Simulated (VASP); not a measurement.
# KGaH6 (Pm-3) in VASP: further runs

Runs on KGaH6. Level: PBE. Tasks: single point, relaxation of cell and atoms.

Everything below comes from runs of VASP 6.6.1. Logs are shortened: lines on timing, memory, paths and dates and some standing lists are left out, and cuts for length are marked.

### Step 1. The cell of the first run

It takes space group Pm-3 (No. 200, cubic). The conventional cell has a = 5.060 Å, b = 5.060 Å, c = 5.060 Å, α = 90.00°, β = 90.00°, γ = 90.00°. K (site symmetry m-3) is surrounded by 12 H at 2.56 Å. Ga (site symmetry m-3) has 12 H at 3.31 Å as nearest neighbours. H (site symmetry mm2) has 1 H at 0.78 Å as nearest neighbours.

The cell was built by a generator and needn't be a form met in nature.

### Step 2. Single point, PBE (species swapped into the Nb6PdRh type (Pm-3, No. 200))

INCAR reads:

```
SYSTEM = KGaH6
  ALGO = Normal
  EDIFF = 1E-7
  ENCUT = 520
  GGA = PE
  ISIF = 2
  ISMEAR = 0
  LASPH = .TRUE.
  LCHARG = .FALSE.
  LREAL = .FALSE.
  LWAVE = .FALSE.
  NBANDS = 24
  NELM = 100
  PREC = Accurate
  SIGMA = 0.1
```

KPOINTS reads:

```
k-points
0
G
  8 8 8
  0 0 0
```

POSCAR reads:

```
KGaH6
1.0
    5.0599999521      0.0000000000      0.0000000000
    0.0000000000      5.0599999521      0.0000000000
    0.0000000000      0.0000000000      5.0599999521
K Ga H
1 1 6
Direct
    0.0000000000      0.0000000000      0.0000000000
    0.5000000000      0.5000000000      0.5000000000
    0.0000000000      0.5000000000      0.9230612452
    0.5000000000      0.0769387548      0.0000000000
    0.9230612452      0.0000000000      0.5000000000
    0.0000000000      0.5000000000      0.0769387548
    0.5000000000      0.9230612452      0.0000000000
    0.0769387548      0.0000000000      0.5000000000
```

Potentials or basis: VASP PAW PBE potentials, release 64 (K_sv, Ga_d, H).

Started as:

```console
> cat potpaw_PBE.64/K_sv/POTCAR potpaw_PBE.64/Ga_d/POTCAR potpaw_PBE.64/H/POTCAR > POTCAR
> mpirun -np 1 vasp_std > vasp.out
```

OUTCAR:

```text
SYSTEM = KGaH6
   EDIFF = 1E-7
   ENCUT = 520
   GGA = PE
   ISIF = 2
   ISMEAR = 0
   LASPH = .TRUE.
   LREAL = .FALSE.
   NELM = 100
   PREC = Accurate

 ion  position               nearest neighbor table
   1  0.000  0.000  0.000-
   2  0.500  0.500  0.500-
   3  0.000  0.500  0.923-   6 0.78
   4  0.500  0.077  0.000-   7 0.78
   5  0.923  0.000  0.500-   8 0.78
   6  0.000  0.500  0.077-   3 0.78
   7  0.500  0.923  0.000-   4 0.78
   8  0.077  0.000  0.500-   5 0.78

  LATTYP: Found a simple cubic cell.
 ALAT       =     5.0599999521

  Lattice vectors:

 A1 = (   5.0599999521,   0.0000000000,   0.0000000000)
 A2 = (   0.0000000000,   5.0599999521,   0.0000000000)
 A3 = (   0.0000000000,   0.0000000000,   5.0599999521)

Analysis of symmetry for initial positions (statically):
=====================================================================
 Subroutine PRICEL returns:
 Original cell was already a primitive cell.

 Routine SETGRP: Setting up the symmetry group for a
 simple cubic supercell.

 Subroutine GETGRP returns: Found 24 space group operations
 (whereof 24 operations were pure point group operations)
 out of a pool of 48 trial point group operations.

The static configuration has the point symmetry T_h .

Analysis of symmetry for dynamics (positions and initial velocities):
=====================================================================
 Subroutine PRICEL returns:
 Original cell was already a primitive cell.

 Routine SETGRP: Setting up the symmetry group for a
 simple cubic supercell.

 Subroutine GETGRP returns: Found 24 space group operations
 (whereof 24 operations were pure point group operations)
 out of a pool of 48 trial point group operations.

The dynamic configuration has the point symmetry T_h .

 Subroutine INISYM returns: Found 24 space group operations
 (whereof 24 operations are pure point group operations),
 and found     1 'primitive' translations

----------------------------------------------------------------------------------------

                                     Primitive cell

  volume of cell :     129.5542

  direct lattice vectors                    reciprocal lattice vectors
     5.059999952  0.000000000  0.000000000     0.197628460  0.000000000  0.000000000
     0.000000000  5.059999952  0.000000000     0.000000000  0.197628460  0.000000000
     0.000000000  0.000000000  5.059999952     0.000000000  0.000000000  0.197628460

[... 96 lines left out ...]
   LREAL  =      F    real-space projection
   EDIFFG = 0.1E-05   stopping-criterion for IOM
   NSW    =      0    number of steps for IOM
   IBRION =     -1    ionic relax: 0-MD 1-quasi-New 2-CG
   NFREE  =      0    steps in history (QN), initial steepest desc. (CG)
   ISIF   =      2    stress and relaxation
   ISYM   =      2    0-nonsym 1-usesym 2-fastsym
   POTIM  = 0.5000    time-step for ionic-motion
   TEBEG  =    0.0;   TEEND  =   0.0 temperature during run
   PSTRESS=    0.0 pullay stress
   NELECT =      28.0000    total number of electrons
   NUPDOWN=      -1.0000    fix difference up-down
   EMIN   =  10.00;   EMAX   =-10.00  energy-range for DOS
   EFERMI =   0.00;   METHOD = LEGACY
   ISMEAR =     0;   SIGMA  =   0.10  broadening in eV -4-tet -1-fermi 0-gaus
   EFERMI_NEDOS =   21; number of points for ismear=-14 and -15
   IALGO  =     38    algorithm
   IMIX   =      4    mixing-type and parameters
     AMIX     =   0.40;   BMIX     =  1.00
     AMIX_MAG =   1.60;   BMIX_MAG =  1.00
  volume/ion in A,a.u.               =      16.19       109.28
  Fermi-wavevector in a.u.,A,eV,Ry     =   0.982450  1.856561 13.132444  0.965207
  Thomas-Fermi vector in A             =   2.113533
   LORBIT       =      0    0 simple, 1 ext, 2 COOP (PROOUT), +10 PAW based schemes
   GGA     = PE    functional components
   LHFCALC =     F    Hartree Fock is set to
   AEXX    =    0.0000 exact exchange contribution
   IVDW    =     0    specifies the selected vdW correction
   LEPSILON=     F    determine dielectric tensor
   LRPA    =     F    only Hartree local field effects (RPA)
 non-spin polarized calculation
 Gauss-broadening in eV      SIGMA  =   0.10
  energy-cutoff  :      520.00
  volume of cell :      129.55
 maximum number of plane-waves:      3532
 NGX is ok and might be reduce to    40
   NGX = 19   NGY = 19   NGZ = 19

 number of electron      28.0000026 magnetization

 Free energy of the ion-electron system (eV)
  ---------------------------------------------------
  ext. energy  EPLUGINS =         0.00000000
  ---------------------------------------------------
  free energy    TOTEN  =       -22.38945035 eV

  energy without entropy =      -22.36974157  energy(sigma->0) =      -22.37959596

 E-fermi :   0.6953     XC(G=0):  -7.0783

 val. band max:        0.6566555928   @ k =  -0.2500   0.3750   0.1250
 cond. band min:       0.7003542489   @ k =   0.5000   0.2500   0.0000
 fundamental gap:      0.0436986561
 Fermi energy:         0.6953103441

 k-point     1 :       0.0000    0.0000    0.0000
  band No.  band energies     occupation
      1     -31.2240      2.00000
      2     -14.7807      2.00000
      3     -14.7807      2.00000
      4     -14.7807      2.00000
      5     -14.7796      2.00000
      6     -14.7796      2.00000
[... 637 lines left out ...]
     23       6.1238      0.00000
     24       6.5278      0.00000

 [... further k-points ...]
[... 5 lines left out ...]
  --------------------------------------------------------------------------------------
  -------------------------------------------------------------------------------------
  Total       -0.0416506     -0.0416506     -0.0416506     -0.0000000     -0.0000000      0.0000000
  in kB       -0.5150872     -0.5150872     -0.5150872     -0.0000000     -0.0000000      0.0000000
  external PRESSURE =      -0.5150872 kB  Pullay stress =       0.0000000 kB

 VOLUME and BASIS-vectors are now :
 -----------------------------------------------------------------------------
  energy-cutoff  :      520.00
  volume of cell :      129.55
      direct lattice vectors                 reciprocal lattice vectors
     5.059999952  0.000000000  0.000000000     0.197628460  0.000000000  0.000000000
     0.000000000  5.059999952  0.000000000     0.000000000  0.197628460  0.000000000
     0.000000000  0.000000000  5.059999952     0.000000000  0.000000000  0.197628460

 POSITION                                       TOTAL-FORCE (eV/Angst)
 -----------------------------------------------------------------------------------
      0.00000      0.00000      0.00000         0.000000      0.000000      0.000000
      2.53000      2.53000      2.53000         0.000000      0.000000      0.000000
      0.00000      2.53000      4.67069        -0.000000     -0.000000      0.005678
      2.53000      0.38931      0.00000        -0.000000     -0.005678     -0.000000
      4.67069      0.00000      2.53000         0.005678      0.000000      0.000000
      0.00000      2.53000      0.38931         0.000000      0.000000     -0.005678
      2.53000      4.67069      0.00000        -0.000000      0.005678      0.000000
      0.38931      0.00000      2.53000        -0.005678     -0.000000     -0.000000
 -----------------------------------------------------------------------------------
    total drift:                               -0.000000      0.000000     -0.000000

  FREE ENERGIE OF THE ION-ELECTRON SYSTEM (eV)
  ---------------------------------------------------
  free  energy   TOTEN  =       -22.3894503503 eV

  energy  without entropy=      -22.3697415664  energy(sigma->0) =      -22.37959596
```

OSZICAR:

```text
N       E                     dE             d eps       ncg     rms          rms(c)
DAV:   1     0.177846408628E+03    0.17785E+03   -0.12221E+04  2184   0.120E+03
DAV:   2    -0.521100251769E+01   -0.18306E+03   -0.17322E+03  2328   0.339E+02
DAV:   3    -0.233481365688E+02   -0.18137E+02   -0.18000E+02  2776   0.898E+01
DAV:   4    -0.240829346449E+02   -0.73480E+00   -0.73287E+00  3544   0.170E+01
DAV:   5    -0.240961280206E+02   -0.13193E-01   -0.13189E-01  2848   0.190E+00    0.761E+00
DAV:   6    -0.228592307207E+02    0.12369E+01   -0.70895E-01  2944   0.473E+00    0.433E+00
DAV:   7    -0.223780031946E+02    0.48123E+00   -0.14170E+00  2704   0.410E+00    0.975E-01
DAV:   8    -0.223896231037E+02   -0.11620E-01   -0.13708E-01  2856   0.197E+00    0.274E-01
DAV:   9    -0.223890253965E+02    0.59771E-03   -0.57126E-03  3072   0.476E-01    0.158E-01
DAV:  10    -0.223894253788E+02   -0.39998E-03   -0.13921E-03  2832   0.268E-01    0.266E-02
DAV:  11    -0.223894512813E+02   -0.25903E-04   -0.13306E-04  2952   0.164E-01    0.110E-02
DAV:  12    -0.223894503060E+02    0.97538E-06   -0.20658E-05  3144   0.299E-02    0.384E-03
DAV:  13    -0.223894503094E+02   -0.34120E-08   -0.37034E-06  2736   0.114E-02    0.374E-03
DAV:  14    -0.223894503503E+02   -0.40965E-07   -0.48354E-07  2352   0.577E-03
   1 F= -.22389450E+02 E0= -.22379596E+02  d E =-.197088E-01
```

stdout:

```text
POSCAR found type information on POSCAR K GaH
 POSCAR found :  3 types and       8 ions
 scaLAPACK will be used
 LDA part: xc-table for (Slater+PW92), standard interpolation
 POSCAR, INCAR and KPOINTS ok, starting setup
 FFT: planning ... GRIDC
 FFT: planning ... GRID_SOFT
 FFT: planning ... GRID
 WAVECAR not read
 entering main loop
```

Wall time 54 s (1 thread of Intel Xeon 6975P-C (Granite Rapids), shared host); peak memory 0.32 GiB.

Results:

```
Free energy            : -22.3895 eV
Pressure               : -0.1 GPa
Largest force          : 0.006 eV/Å
Band gap on the k mesh : none (metal or under the smearing width)
```

Forces in eV/Å, atoms in the order of the input:
```
K    0.000  0.000  0.000
Ga   0.000  0.000  0.000
H    0.000  0.000  0.006
H    0.000 -0.006  0.000
H    0.006  0.000  0.000
H    0.000  0.000 -0.006
H    0.000  0.006  0.000
H   -0.006  0.000  0.000
```

### Step 3. Relaxation of cell and atoms, PBE (species swapped into the Nb6PdRh type (Pm-3, No. 200))

INCAR reads:

```
ALGO = Fast
EDIFF = 1E-7
EDIFFG = -0.01
ENCUT = 600
GGA = PE
IBRION = 2
ISIF = 3
ISMEAR = 0
LASPH = T
LCHARG = F
LREAL = F
LWAVE = F
NELM = 60
NSW = 100
PREC = Accurate
SIGMA = 0.1
```

KPOINTS reads:

```
k-points
0
Gamma
  8 8 8
```

POSCAR reads:

```
KGaH6
1.0
    5.0032049529      0.0000000000      0.0000000000
    0.0000000000      5.0032049529      0.0000000000
    0.0000000000      0.0000000000      5.0032049529
K Ga H
1 1 6
Direct
    0.0000000000      0.0000000000      0.0000000000
    0.5000000000      0.5000000000      0.5000000000
    0.0000000000      0.5000000000      0.9218911056
    0.5000000000      0.0781088944      0.0000000000
    0.9218911056      0.0000000000      0.5000000000
    0.0000000000      0.5000000000      0.0781088944
    0.5000000000      0.9218911056      0.0000000000
    0.0781088944      0.0000000000      0.5000000000
```

Potentials or basis: VASP PAW PBE potentials, release 64 (K_sv, Ga_d, H).

Started as:

```console
> cat potpaw_PBE.64/K_sv/POTCAR potpaw_PBE.64/Ga_d/POTCAR potpaw_PBE.64/H/POTCAR > POTCAR
> mpirun -np 1 vasp_std > vasp.out
```

It took 9.2 min on 1 thread of Intel Xeon 6975P-C (Granite Rapids), shared host; peak memory 0.36 GiB.

The run converged. Its results:

```yaml
Free_energy: -22.3929 eV
Relaxed_volume: 16.24 Å³/atom
Relaxed_cell: a = 5.064 Å, b = 5.064 Å, c = 5.064 Å, α = 90.00°, β = 90.00°, γ = 90.00°
Space_group_after_relaxing_to_0.05_Å: Pm-3 (No. 200)
Energy_gained_by_relaxing: 0.6 meV/atom
Ionic_steps: 10
Pressure_after_relaxing: 0.0 GPa
Band_gap_on_the_k_mesh: none (metal or under the smearing width)
```

Step by step:
```
step  energy change (eV)  largest force (eV/Å)  pressure (GPa)  volume (Å³)
   1              0.0000                0.0675            0.23       125.24
   2             -0.0007                0.0783            0.36       125.65
   3             -0.0008                0.0443            0.33       125.55
   4             -0.0016                0.0407            0.29       126.07
   5             -0.0035                0.0303            0.17       127.61
   6             -0.0044                0.0108           -0.03       130.75
   7             -0.0046                0.0154            0.01       130.02
   8             -0.0046                0.0160            0.02       129.93
   9             -0.0045                0.0380           -0.03       129.83
  10             -0.0046                0.0000            0.00       129.90
```

Final structure:
```xyz
8
Lattice="5.0645 0.0000 0.0000 0.0000 5.0645 0.0000 0.0000 0.0000 5.0645" Properties=species:S:1:pos:R:3 pbc="T T T"
K     0.0000    0.0000    0.0000
Ga    2.5322    2.5322    2.5322
H     0.0000    2.5322    4.6754
H     2.5322    0.3890    0.0000
H     4.6754    0.0000    2.5322
H     0.0000    2.5322    0.3890
H     2.5322    4.6754    0.0000
H     0.3890    0.0000    2.5322
```

Levels at points of the mesh, in eV from the Fermi level:
| k point | band 11 | band 12 | band 13 | band 14 | band 15 | band 16 | band 17 | band 18 |
| --- | --- | --- | --- | --- | --- | --- | --- | --- |
| (0.00, 0.00, 0.00) | -8.33 | -8.33 | -5.14 | 0.44 | 0.44 | 0.44 | 4.93 | 4.93 |
| (0.50, 0.00, 0.00) | -8.34 | -8.30 | -5.42 | 0.58 | 0.60 | 0.95 | 2.76 | 2.79 |
| (0.50, 0.50, 0.00) | -8.23 | -8.22 | -5.57 | -0.29 | 0.13 | 1.57 | 1.76 | 2.26 |
| (0.50, 0.50, 0.50) | -8.17 | -8.17 | -5.29 | -1.05 | -1.05 | -1.05 | 2.65 | 5.11 |

### Step 4. Single point, PBE (species swapped into the Nb6PdRh type (Pm-3, No. 200))

INCAR reads:

```
PREC     = Accurate       # precision mode
ENCUT    = 520            # plane-wave cutoff, eV
EDIFF    = 1E-7           # SCF threshold, eV
ISMEAR   = 0              # smearing method
SIGMA    = 0.1            # smearing width, eV
LREAL    = False          # projectors in reciprocal space
LASPH    = True           # aspherical terms in the spheres
NELM     = 100            # most SCF steps
ALGO     = Normal         # electronic algorithm
ISIF     = 2              # what is computed and relaxed
LWAVE    = False          # write WAVECAR
LCHARG   = False          # write CHGCAR
GGA      = PE             # functional
NBANDS   = 24             # bands
```

KPOINTS reads:

```
regular mesh
0
Gamma
  4 4 4
```

POSCAR is that of step 3.

Started as:

```console
> cat potpaw_PBE.64/K_sv/POTCAR potpaw_PBE.64/Ga_d/POTCAR potpaw_PBE.64/H/POTCAR > POTCAR
> mpirun -np 1 vasp_std > vasp.out
```

Wall time 18 s (1 thread of Intel Xeon 6975P-C (Granite Rapids), shared host); peak memory 0.26 GiB.

It converged, with:

```yaml
Free_energy: -22.4235 eV
Pressure: 0.0 GPa
Largest_force: 0.013 eV/Å
Band_gap_on_the_k_mesh: none (metal or under the smearing width)
```

Forces on the atoms (eV/Å):
```
K    0.000  0.000  0.000
Ga   0.000  0.000  0.000
H    0.000  0.000  0.013
H    0.000 -0.013  0.000
H    0.013  0.000  0.000
H    0.000  0.000 -0.013
H    0.000  0.013  0.000
H   -0.013  0.000  0.000
```

Levels at points of the mesh, in eV from the Fermi level:
| k point | band 9 | band 10 | band 11 | band 12 | band 13 | band 14 | band 15 | band 16 | band 17 | band 18 |
| --- | --- | --- | --- | --- | --- | --- | --- | --- | --- | --- |
| (0.00, 0.00, 0.00) | -15.24 | -9.24 | -8.22 | -8.22 | -5.03 | 0.52 | 0.52 | 0.52 | 5.11 | 5.11 |
| (0.50, 0.00, 0.00) | -15.24 | -8.78 | -8.23 | -8.19 | -5.34 | 0.64 | 0.73 | 1.03 | 2.88 | 2.91 |
| (0.50, 0.50, 0.00) | -15.24 | -8.45 | -8.10 | -8.08 | -5.52 | -0.23 | 0.22 | 1.68 | 1.87 | 2.35 |
| (0.50, 0.50, 0.50) | -15.34 | -8.03 | -8.03 | -8.03 | -5.22 | -1.04 | -1.04 | -1.04 | 2.89 | 5.32 |

(Continued in part 2 of 2.)
